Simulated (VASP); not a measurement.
# Mn₃Sn (relaxed from the D019 structure, space group P6_3/mmc): computed properties

All values below come from PBEsol GGA, VASP's PBE PAW potentials (set 64) (plane waves; VASP).

For Mn$_{3}$Sn, the space group is P6_3/mmc (194), the cell comes out as a = 5.358 Å, b = 5.358 Å, c = 4.242 Å, α = 90.00°, β = 90.00°, γ = 120.00° and the volume per atom is 13.18 Å³/atom. The band gap (over mesh and band path) is none (metal, semimetal or under 0.01 eV) and the cell moment is 10.04 μB. These values are for a collinear ferromagnetic state, with all Mn moments parallel. Real Mn₃Sn is a non-collinear antiferromagnet with its Mn moments in a triangular arrangement, which wasn't tried here, so neither the moment nor the cell should be taken as those of its ground state. The density is 8.93 g/cm³.

```
CELL_PARAMETERS angstrom
      5.35829     0.00000     0.00000
     -2.67915     4.64042     0.00000
      0.00000     0.00000     4.24180
ATOMIC_POSITIONS crystal
  Mn 0.84863 0.69727 0.25000
  Mn 0.15137 0.84863 0.75000
  Mn 0.30273 0.15137 0.25000
  Mn 0.15137 0.30273 0.75000
  Mn 0.84863 0.15137 0.25000
  Mn 0.69727 0.84863 0.75000
  Sn 0.33333 0.66667 0.25000
  Sn 0.66667 0.33333 0.75000
```
Starting moments (μB, in the order of the record's atoms Mn Mn Mn Mn Mn Mn Sn Sn): 1.7 1.7 1.7 1.7 1.7 1.7 -0.1 -0.1.

Unless said otherwise, spin-orbit coupling is left out, though it shifts the bands of the heavy elements here.

The structure was generated: Mn3Sn was put into the D019 type (P6_3/mmc), which is its known structure type. It was relaxed first, which changed the volume by -8 %. Symmetry was kept, so distortions that lower it aren't found.
